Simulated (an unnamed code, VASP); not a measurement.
**GaAs: VASP beside the unnamed code**

Aim: how closely do two programs agree when they are given the same cell, functional and k mesh? The cell is generated by rule, not measured, and may not be a known phase. The structure shown is the end of the unnamed-code relaxation below.

Method: plane waves, with VASP 6.6.1 beside it; r2SCAN, in the unnamed code.

### Step 1. Set-up

It takes space group R3m (No. 160, trigonal). Conventional cell: a = 4.066 Å, b = 4.066 Å, c = 9.751 Å, α = 90.00°, β = 90.00°, γ = 120.00°. Nearest to Ga lie 4 As at 2.46 to 2.48 Å. As has 4 Ga at 2.46 to 2.48 Å nearest. Farther neighbours are not listed.

### Step 2. The unnamed code: relaxation, r2SCAN

The unnamed code runs on its default PAW (the set named soft_2) files.

This run makes the geometry at which the two programs are then compared.

Input file input.yaml:

```yaml
crystal:
  lattice:
    - [4.066, 0.0, 0.0]
    - [-2.033, 3.5212592918, 0.0]
    - [0.0, 0.0, 9.9590589381]
  atoms:
    - { symbol: Ga, position: [0.0, 0.0, 0.0] }
    - { symbol: As, position: [0.0, 0.0, 0.25] }
    - { symbol: Ga, position: [0.3333333333, 0.6666666667, 0.3333333333] }
    - { symbol: As, position: [0.3333333333, 0.6666666667, 0.5833333333] }
    - { symbol: Ga, position: [0.6666666667, 0.3333333333, 0.6666666667] }
    - { symbol: As, position: [0.6666666667, 0.3333333333, 0.9166666667] }
kpoints:
  mp_grid: { grid: [6, 6, 4] }
scf:
  occupations: { method: fixed }
  max_iter: 120
hamiltonian:
  xc: r2scan
output: {}
relax:
  f_tol: 0.01
  max_steps: 40
  cell: { fix: [a, b, angles] }
```

Command:

```bash
$ dft run input.yaml --threads 4 --pin off --max-ram 10240MiB --backend cpu --events-out ev --progress --plain --runs-dir out
```

Numbers of over 12 decimals in the logs are rounded to 6 here.

The program printed:

```text
Engine: dft, aarch64-unknown-linux-gnu
Pseudopotentials: kind: paw
Pseudopotential: Ga, paw, valence charge 13, recommended cutoff 500 eV (meta_gga), Ga.paw
Pseudopotential: As, paw, valence charge 15, recommended cutoff 500 eV (meta_gga), As.paw
Functional definition: r2SCAN
  parameter k0 = 0.174
  parameter k1 = 0.065
  parameter a1 = 4.9479
  exchange = r2scan_x(k0 = k0, k1 = k1, a1 = a1)
  correlation = r2scan_c
Crystal: 6 atoms, lattice volume = 142.588 Å³
Basis set: ecut = 500 eV, 3679 PW (Γ), exchange–correlation on 120×120×300 points (64 copies of the dense FFT grid, shifted against one another)
Bands: 51, of which v1, the nominal top of the filled ones, is band 42 counted from 1 (41 counted from 0)
Symmetry: 18 space group operations
Space group: R3m (ITA 160), of the structure as read, at distance tolerance 5.2e-5 Å
k-points: 24 of 144 (time reversal used)
Non-local potential: Ga, projectors of the file, l = 0: 2, l = 1: 2, l = 2: 3, l = 3: 1
Non-local potential: As, projectors of the file, l = 0: 2, l = 1: 2, l = 2: 3, l = 3: 1
PAW form: soft (Blöchl's): semilocal exchange-correlation on the pseudo side does not see the compensation charge
PAW frozen core: Ga, regenerated for the run's functional (the file was generated under x = pbe(κ = 0.804, μ = 0.219515), c = pbe(β = 0.066725))
PAW frozen core: As, regenerated for the run's functional (the file was generated under x = pbe(κ = 0.804, μ = 0.219515), c = pbe(β = 0.066725))
PAW one-centre angular grid: Ga, 590 points (default); XC on 160 Gauss nodes
PAW one-centre angular grid: As, 590 points (default); XC on 160 Gauss nodes
Initial density: superposition of atomic densities (neutral atoms: chi_scale 0, normalization atom), corrected by the library's trained network
Initial wavefunctions: pseudopotential atomic-orbital guess
Functional: x = r2scan, c = r2scan; τ floored in thin density (d = 2e-4 eV/Å³)
SCF iter   1: F=—  HF=-25967.166248 eV  |F-HF|=—  |Δ(HF+E_count)|=         —  Δρ=7.99e-3  dr2=3.36e-2  dr2_τ=1.10e-2  ethr=1.77e-3  ⟨swp⟩=4.9  Hψ=3743  notcnv=0  defer=152
preconditioner: auto → Resta (q_TF=auto, 2.498 Å⁻¹)  ε∞=3.2  [insulator: Δε(μ)=0.553 eV  Ē_g=15.275 eV  n_scr=36 (ndim 8)  ℏωp=22.9 eV  f_vac=0.104  ε∞_Penn≈3.2]
SCF iter   2: F=—  HF=-25967.186668 eV  |F-HF|=—  |Δ(HF+E_count)|=   2.04e-2  Δρ=2.04e-3  dr2=4.09e-3  dr2_τ=1.13e-4  ethr=4.00e-5  ⟨swp⟩=3.0  Hψ=2520  notcnv=0  defer=162
SCF iter   3: F=—  HF=-25967.186257 eV  |F-HF|=—  |Δ(HF+E_count)|=   4.11e-4  Δρ=1.77e-3  dr2=2.13e-3  dr2_τ=1.15e-5  ethr=4.87e-6  ⟨swp⟩=2.0  Hψ=1842  notcnv=0  defer=137
automatic band count: iteration 3 solves 50 bands in place of 51: the levels show a gap, and the empty bands left out lie too high to hold charge; the band table lists the bands solved (type scf.n_extra_bands for more)
SCF iter   4: F=—  HF=-25967.186622 eV  |F-HF|=—  |Δ(HF+E_count)|=   3.65e-4  Δρ=3.19e-4  dr2=1.31e-4  dr2_τ=1.99e-6  ethr=2.54e-6  ⟨swp⟩=3.0  Hψ=2202  notcnv=0  defer=137
SCF iter   5: F=—  HF=-25967.186580 eV  |F-HF|=—  |Δ(HF+E_count)|=   4.16e-5  Δρ=1.01e-4  dr2=1.57e-5  dr2_τ=2.75e-7  ethr=1.56e-7  ⟨swp⟩=2.0  Hψ=2147  notcnv=0  defer=78
SCF iter   6: F=—  HF=-25967.186600 eV  |F-HF|=—  |Δ(HF+E_count)|=   2.03e-5  Δρ=3.52e-5  dr2=3.37e-6  dr2_τ=3.48e-8  ethr=1.87e-8  ⟨swp⟩=2.0  Hψ=1785  notcnv=0  defer=61
SCF iter   7: F=—  HF=-25967.186601 eV  |F-HF|=—  |Δ(HF+E_count)|=   8.55e-7  Δρ=9.69e-6  dr2=2.40e-7  dr2_τ=1.44e-9  ethr=4.01e-9  ⟨swp⟩=2.0  Hψ=1427  notcnv=0  defer=61
SCF iter   8: F=-25967.186601 eV  HF=-25967.186601 eV  |F-HF|=3.78e-10  |Δ(HF+E_count)|=   1.23e-8  Δρ=1.22e-6  dr2=3.48e-9  dr2_τ=2.41e-11  ethr=1.19e-10  ⟨swp⟩=4.0  Hψ=4286  notcnv=0
SCF 1 converged in 8 iterations: F = -25967.186601 eV  dr2 = 3.48e-9
  greatest PAW one-centre occupation: 0.999 electrons in one spin orbital (limit 2), on the As atom at site 5 (counted from 0), in its partial waves of l = 2
relax step   1: F+E_penalty+E_count = -25967.18660108 eV  Δ(F+E_penalty+E_count) = +0.000e0 eV  max|allowed force component| = 3.867e-3 eV/Å  Δτ_max = 0.0000 Å  P = -2.871 GPa  Ω = 142.588 Å³  fix = [a, b, alpha, beta, gamma]  reactions: a -2.830, b -2.830 GPa  (8 SCF iters, dr2 threshold 1.00e-7 eV, accepted)
[...]
relax step   2: F+E_penalty+E_count = -25967.21302300 eV  Δ(F+E_penalty+E_count) = -2.642e-2 eV  max|allowed force component| = 8.797e-2 eV/Å  Δτ_max = 0.0163 Å  P = -1.240 GPa  Ω = 138.936 Å³  energy of the carried Pulay correction = +8.628e-4 eV  fix = [a, b, alpha, beta, gamma]  reactions: a -2.058, b -2.058 GPa  (7 SCF iters, dr2 threshold 6.00e-7 eV, accepted)
[...]
relax step   3: F+E_penalty+E_count = -25967.21540435 eV  Δ(F+E_penalty+E_count) = -2.381e-3 eV  max|allowed force component| = 2.573e-2 eV/Å  Δτ_max = 0.0058 Å  P = -1.555 GPa  Ω = 139.618 Å³  energy of the carried Pulay correction = +7.002e-4 eV  fix = [a, b, alpha, beta, gamma]  reactions: a -2.277, b -2.277 GPa  (6 SCF iters, dr2 threshold 4.84e-7 eV, accepted)
[...]
relax step   4: F+E_penalty+E_count = -25967.21551304 eV  Δ(F+E_penalty+E_count) = -1.087e-4 eV  max|allowed force component| = 4.160e-3 eV/Å  Δτ_max = 0.0012 Å  P = -1.547 GPa  Ω = 139.611 Å³  energy of the carried Pulay correction = +7.018e-4 eV  fix = [a, b, alpha, beta, gamma]  reactions: a -2.303, b -2.303 GPa  (4 SCF iters, dr2 threshold 4.14e-8 eV, accepted)
[...]
relax step   5: F+E_penalty+E_count = -25967.21489465 eV  Δ(F+E_penalty+E_count) = +6.184e-4 eV  max|allowed force component| = 4.177e-3 eV/Å  Δτ_max = 0.0000 Å  P = -1.551 GPa  Ω = 139.611 Å³  fix = [a, b, alpha, beta, gamma]  reactions: a -2.306, b -2.306 GPa  stress off target by 4.32e-2 GPa on what of the cell is left free  SCF on the basis re-selected at this cell (its energy is not comparable with the rows above)  (6 SCF iters)
basis re-selected at this cell: Δ(F+E_penalty+E_count) = +6.184e-4 eV, ΔP = -0.004 GPa vs the last step (what re-selecting the basis moved, of the pressure what is left beyond the Pulay correction that the steps carried, after the strain that the cell walked since its last selection, with what the two solves' SCF thresholds leave and, on support functions, any second-order correction that the steps lacked; it is no measure of the basis error at this ecutwfc). The dense FFT grid was sized anew with the basis: this SCF ran on 30×30×72 points, the steps before it on 30×30×75, so part of this shift can come from that change (see relax.cell in the input reference). [rest of the remark cut]
SCF converged after 6 iterations
Free energy (F): -25967.214895 eV
Harris-Foulkes:  -25967.214895 eV  (|F-HF|=7.28e-12)
Internal energy: -25967.214895 eV  (E = F + TS)
E sigma→0 (E₀):  -25967.214895 eV
Fermi energy:    7.636904 eV
--- Per-component energies (eV) ---
  E_band       = -1021.835735
  E_kinetic    = 653.401594
  E_local      = -11886.451964  (includes V_loc(G=0)·N_el)
  E_nonlocal   = -728.488098
  E_hartree    = 5982.540825
  E_xc         = -408.539817
  E_vxc        = -429.960341  (∫ρ·V_xc dr)
  E_paw        = -11556.546449  (= ΣΔE_a)
  E_vpaw       = -617.913369  (= ΣTr[D̂ρ^β])
  E_aug_tail   = -0.000136  (compensation charges beyond the density's cutoff)
  E_vtau       = 22.495426  (kinetic-family band-sum trace: ∫τ·v_τ [+ j·A + Jᵃ·Aᵃ] dr)
  E_ewald      = -8016.799417
  E_core_change = -6.331433  (= ΣΔE_core)
  E_smearing   = -0.000000  (= −TS)
  E_closure    = -0.000000  (closes the sum)
  Σ components = -25967.214895   (vs F -25967.214895, Δ=0.00e0)
--- Forces (eV/Å), atoms counted from 1 ---
  atom   1  Ga     0.00000000     0.00000000     0.00417730
  atom   2  As     0.00000000    -0.00000000    -0.00417693
  atom   3  Ga     0.00000000     0.00000000     0.00417730
  atom   4  As     0.00000000    -0.00000000    -0.00417693
  atom   5  Ga    -0.00000000     0.00000000     0.00417730
  atom   6  As     0.00000000    -0.00000000    -0.00417693
  max |Σ_I F_I| component: 1.13e-6 eV/Å
--- Stress (GPa, compression-positive) ---
       -2.305547       0.000000      -0.000000
        0.000000      -2.305547       0.000000
       -0.000000       0.000000      -0.043162
  P = ⅓ Tr σ = -1.5514 GPa (-15.514 kbar)
--- Relaxed structure (4 steps of the walk, 4 accepted, 1 SCFs on fresh bases) ---
  F+E_penalty+E_count = -25967.21489465 eV   max|allowed force component| = 4.177e-3 eV/Å   (the final SCF, on the basis selected at the relaxed cell)
  cell:  # Å, volume = 139.6108 Å³
    - [4.066000, 0, 0]
    - [-2.033000, 3.521259, 0]
    - [0, 0, 9.751101]
  atoms:
    - { symbol: Ga, position: [-2.527545876416061e-19, 0, -0.000929475] }
    - { symbol: As, position: [2.5275458764160617e-19, 0, 0.250929] }
    - { symbol: Ga, position: [0.333333, 0.666667, 0.332404] }
    - { symbol: As, position: [0.333333, 0.666667, 0.584263] }
    - { symbol: Ga, position: [0.666667, 0.333333, 0.665737] }
    - { symbol: As, position: [0.666667, 0.333333, 0.917596] }
```

Run time: 38 s. Hardware: 4 threads of Arm Neoverse V1, shared host; peak memory 0.77 GiB.

### Step 3. VASP: single point, r2SCAN

The same cell, functional and mesh now go to VASP, with its own data sets.

Lines of VASP's logs that name or quote its potential files are left out.

Input file INCAR:

```
SYSTEM = GaAs
PREC = Accurate
ENCUT = 550
EDIFF = 1E-06
NELM = 120
ISMEAR = 0
SIGMA = 0.01
LREAL = .FALSE.
ALGO = Normal
METAGGA = R2SCAN
LASPH = .TRUE.
NBANDS = 33
LORBIT = 11
LWAVE = .FALSE.
LCHARG = .FALSE.
ISIF = 2
GGA_COMPAT = .FALSE.
EFERMI = MIDGAP
LMIXTAU = .TRUE.
KPAR = 2
```

Input file POSCAR:

```
GaAs
1.0
    4.0660000000      0.0000000000      0.0000000000
   -2.0330000000      3.5212592918      0.0000000000
    0.0000000000      0.0000000000      9.7511006532
Ga As
3 3
Direct
    0.0000000000      0.0000000000      0.9990705246
    0.3333333333      0.6666666667      0.3324038580
    0.6666666667      0.3333333333      0.6657371913
    0.0000000000      0.0000000000      0.2509294754
    0.3333333333      0.6666666667      0.5842628087
    0.6666666667      0.3333333333      0.9175961420
```

Input file KPOINTS:

```
Automatic mesh
0
Gamma
6 6 4
0 0 0
```

Potentials, in the order of the species: Ga_d and As (PBE family, release 64).

Command:

```bash
$ mpirun -np 2 vasp_std
```

The program printed:

```text
[banner, memory and clock lines left out]
running    2 mpi-ranks, on    1 nodes
 distrk:  each k-point on    1 cores,    2 groups
 distr:  one band on    1 cores,    1 groups

 POSCAR found type information on POSCAR GaAs
 POSCAR found :  2 types and       6 ions
|                                                                             |
|               ----> ADVICE to this user running VASP <----                  |
|                                                                             |
|     You enforced a specific xc type in the INCAR file but a different       |
|     [... a line on the potential file left out ...]
|     I HOPE YOU KNOW WHAT YOU ARE DOING!                                     |
|                                                                             |

 LDA part: xc-table for (None), standard interpolation
 POSCAR, INCAR and KPOINTS ok, starting setup
 FFT: planning ... GRIDC
 FFT: planning ... GRID_SOFT
 FFT: planning ... GRID
 WAVECAR not read
 entering main loop
       N       E                     dE             d eps       ncg     rms          rms(c)
DAV:   1     0.368452479642E+03    0.36845E+03   -0.27172E+04  1656   0.244E+03
DAV:   2    -0.248250112622E+02   -0.39328E+03   -0.38481E+03  1672   0.557E+02
DAV:   3    -0.844622367828E+02   -0.59637E+02   -0.58199E+02  1847   0.161E+02
DAV:   4    -0.873152888604E+02   -0.28531E+01   -0.28399E+01  1909   0.356E+01
DAV:   5    -0.873857238785E+02   -0.70435E-01   -0.70361E-01  1931   0.547E+00    0.537E+00
DAV:   6    -0.849982437800E+02    0.23875E+01   -0.16110E+00  2215   0.177E+01    0.309E+00
DAV:   7    -0.799954871513E+02    0.50028E+01   -0.94815E-01  1657   0.568E+00    0.144E+00
DAV:   8    -0.812526780737E+02   -0.12572E+01   -0.11391E+00  1686   0.560E+00    0.645E-01
DAV:   9    -0.810972144777E+02    0.15546E+00   -0.10305E-01  1748   0.294E+00    0.426E-01
DAV:  10    -0.810687494947E+02    0.28465E-01   -0.50161E-02  1666   0.167E+00    0.299E-01
DAV:  11    -0.810853225119E+02   -0.16573E-01   -0.14806E-01  1606   0.272E+00    0.894E-02
DAV:  12    -0.811087447863E+02   -0.23422E-01   -0.13485E-02  1816   0.934E-01    0.116E-01
DAV:  13    -0.810292167473E+02    0.79528E-01   -0.30499E-02  1611   0.999E-01    0.183E-01
DAV:  14    -0.810978936678E+02   -0.68677E-01   -0.97573E-02  1596   0.206E+00    0.586E-02
DAV:  15    -0.811114226589E+02   -0.13529E-01   -0.80530E-03  1722   0.616E-01    0.709E-02
DAV:  16    -0.811125166076E+02   -0.10939E-02   -0.99832E-04  1737   0.223E-01    0.599E-02
DAV:  17    -0.811125333480E+02   -0.16740E-04   -0.26091E-05  1972   0.420E-02    0.443E-02
DAV:  18    -0.811125672268E+02   -0.33879E-04   -0.32776E-05  1560   0.374E-02    0.247E-02
DAV:  19    -0.811125903478E+02   -0.23121E-04   -0.47463E-06  1696   0.139E-02    0.193E-02
DAV:  20    -0.811126147096E+02   -0.24362E-04   -0.27524E-05  1623   0.309E-02    0.527E-03
DAV:  21    -0.811126359940E+02   -0.21284E-04   -0.17071E-05  1546   0.249E-02    0.645E-03
DAV:  22    -0.811126362716E+02   -0.27755E-06   -0.11649E-06  1325   0.107E-02
   1 F= -.81112636E+02 E0= -.81112636E+02  d E =0.000000E+00
```

Hardware: 2 MPI ranks of Intel Xeon Platinum 8259CL at 2.50GHz (Skylake/Cascade Lake), shared host.

Parts of OUTCAR (step 3):

```text
ion  position               nearest neighbor table
   1  0.000  0.000  0.999-   4 2.46   6 2.48   6 2.48   6 2.48
   2  0.333  0.667  0.332-   5 2.46   4 2.48   4 2.48   4 2.48
   3  0.667  0.333  0.666-   6 2.46   5 2.48   5 2.48   5 2.48
   4  0.000  0.000  0.251-   1 2.46   2 2.48   2 2.48   2 2.48
   5  0.333  0.667  0.584-   2 2.46   3 2.48   3 2.48   3 2.48
   6  0.667  0.333  0.918-   3 2.46   1 2.48   1 2.48   1 2.48

  LATTYP: Found a hexagonal cell.
 ALAT       =     4.0660000000
 C/A-ratio  =     2.3982047844

 Subroutine GETGRP returns: Found  6 space group operations
 (whereof  6 operations were pure point group operations)

The static configuration has the point symmetry C_3v.

 Found     24 irreducible k-points:

   k-points           NKPTS =     24   k-points in BZ     NKDIM =     24   number of bands    NBANDS=     33

   dimension x,y,z NGX =    32 NGY =   32 NGZ =   80
   dimension x,y,z NGXF=    64 NGYF=   64 NGZF=  160

   ENCUT  =  550.0 eV  40.42 Ry    6.36 a.u.   7.78  7.78 18.65*2*pi/ulx,y,z

   NELECT =      54.0000    total number of electrons

 k-points in reciprocal lattice and weights: Automatic mesh
   0.00000000  0.00000000  0.00000000       0.007
   0.16666667 -0.00000000  0.00000000       0.042
   0.33333333  0.00000000  0.00000000       0.042
   0.50000000 -0.00000000  0.00000000       0.021
   0.16666667  0.16666667  0.00000000       0.042
   0.33333333  0.16666667  0.00000000       0.083
   0.33333333  0.33333333  0.00000000       0.014
   0.00000000  0.00000000  0.25000000       0.014
   0.16666667 -0.00000000  0.25000000       0.042
[...]
0.33333333  0.16666667  0.50000000       0.083
   0.33333333  0.33333333  0.50000000       0.014

 average (electrostatic) potential at core
       1 -71.4990       2 -71.4991       3 -71.4991       4 -55.1634       5 -55.1634
       6 -55.1634

 E-fermi :   3.8285

 k-point     1 :       0.0000    0.0000    0.0000
  band No.  band energies     occupation
    ...
     23       2.3916      2.00000
     24       2.3916      2.00000
     25       3.3568      2.00000
     26       3.3568      2.00000
     27       3.5015      2.00000
     28       4.1556      0.00000
     29       4.7016      0.00000
     30       4.7017      0.00000
     31       7.3645      0.00000
     32       7.3645      0.00000
    ...

 k-point     2 :       0.1667   -0.0000    0.0000
  band No.  band energies     occupation
    ...
     23       1.2563      2.00000
     24       1.6720      2.00000
     25       2.3684      2.00000
     26       2.8293      2.00000
     27       3.0612      2.00000
     28       5.6291      0.00000
     29       5.9476      0.00000
     30       6.0604      0.00000
     31       7.5401      0.00000
     32       7.8342      0.00000
    ...

 k-point     3 :       0.3333    0.0000    0.0000
  band No.  band energies     occupation
    ...
     23       0.6531      2.00000
     24       0.9386      2.00000
     25       1.9187      2.00000
     26       1.9982      2.00000
     27       2.0789      2.00000
     28       5.4096      0.00000
     29       5.9362      0.00000
     30       6.2124      0.00000
     31       6.4994      0.00000
     32       7.9635      0.00000
    ...

  Total       -1.9570898     -1.9570898      0.0129926      0.0000000      0.0000000     -0.0000000
  in kB      -22.4596150    -22.4596150      0.1491031      0.0000000      0.0000000     -0.0000000
  external PRESSURE =     -14.9233756 kB  Pullay stress =       0.0000000 kB

  energy-cutoff  :      550.00
  volume of cell :      139.61
      direct lattice vectors                 reciprocal lattice vectors
     4.066000000  0.000000000  0.000000000     0.245941958  0.141994655  0.000000000
    -2.033000000  3.521259292  0.000000000     0.000000000  0.283989311  0.000000000
     0.000000000  0.000000000  9.751100653     0.000000000  0.000000000  0.102552526

 POSITION                                       TOTAL-FORCE (eV/Angst)
 -----------------------------------------------------------------------------------
      0.00000      0.00000      9.74204         0.000000      0.000000      0.004517
     -0.00000      2.34751      3.24130         0.000000      0.000000      0.004517
      2.03300      1.17375      6.49167         0.000000     -0.000000      0.004517
      0.00000      0.00000      2.44684        -0.000000     -0.000000     -0.004517
     -0.00000      2.34751      5.69721        -0.000000     -0.000000     -0.004517
      2.03300      1.17375      8.94757        -0.000000     -0.000000     -0.004517
 -----------------------------------------------------------------------------------
    total drift:                                0.000002     -0.000001      0.007378

  FREE ENERGIE OF THE ION-ELECTRON SYSTEM (eV)
  ---------------------------------------------------
  free  energy   TOTEN  =       -81.1126362716 eV

  energy  without entropy=      -81.1126362716  energy(sigma->0) =      -81.11263627

 total charge
# of ion       s       p       d       tot
------------------------------------------
    1        0.846   0.767   9.994  11.607
    2        0.846   0.767   9.994  11.607
    3        0.846   0.767   9.994  11.607
    4        1.205   1.619   0.030   2.854
    5        1.205   1.619   0.030   2.854
    6        1.205   1.619   0.030   2.854
--------------------------------------------------
tot          6.153   7.156  30.071  43.381

[... 3 further parts left out ...]
```

The run ends at a pressure of -1.49 GPa, with forces up to 0.0045 eV/Å.

### Step 4. Side by side

Known differences besides the potentials themselves: VASP keeps PBE cores, the unnamed code makes them for the functional; fixed occupations in the unnamed code, narrow Gaussian smearing in VASP; the data sets hold 84 valence electrons in the unnamed code (on its default PAW (the set named soft_2) files) and 54 in VASP; the cutoff is 500 eV in the unnamed code and 550 eV in VASP; the unnamed code's pressure holds a Pulay correction, VASP's none. Total energies have different zeros and are not compared.

Both answers:

| quantity | unnamed code | VASP | difference |
| --- | --- | --- | --- |
| pressure (GPa) | -1.55 | -1.49 | -0.06 |
| gap on the k mesh (eV) | 0.674 | 0.654 | +0.020 |

A gap on the mesh is an upper bound, since the band edges may lie between its points.

### Step 5. Summary of results

```yaml
difference_in_gap_on_the_k_mesh_single_point_r2scan: 0.020 eV
```

What this shows: The difference in gap on the k mesh is 0.020 eV (single point, r2SCAN), within the 0.08 eV picked in this series as the mark of a large difference. The data sets hold unlike numbers of valence electrons (84 in the unnamed code and 54 in VASP), so part of the differences may come from the potentials. Such differences can come from data sets, numerical settings and the points named under the comparisons, not from the functional's error against experiment.

[Lines on the potential files, build, host, timing and source positions are cut from VASP's logs without a mark.]

[Logs are printed without paths, hosts, clocks, repeated set-up lines and the standing remarks that a program may print on its own settings, such as how far it seeks lower states.]

[Hosts, paths, dates, database ids (printed as entryN), source tags and the programs' standing remarks are cut or masked in the printed files.]

[VASP runs that did not converge can be left out without a line of their own.]
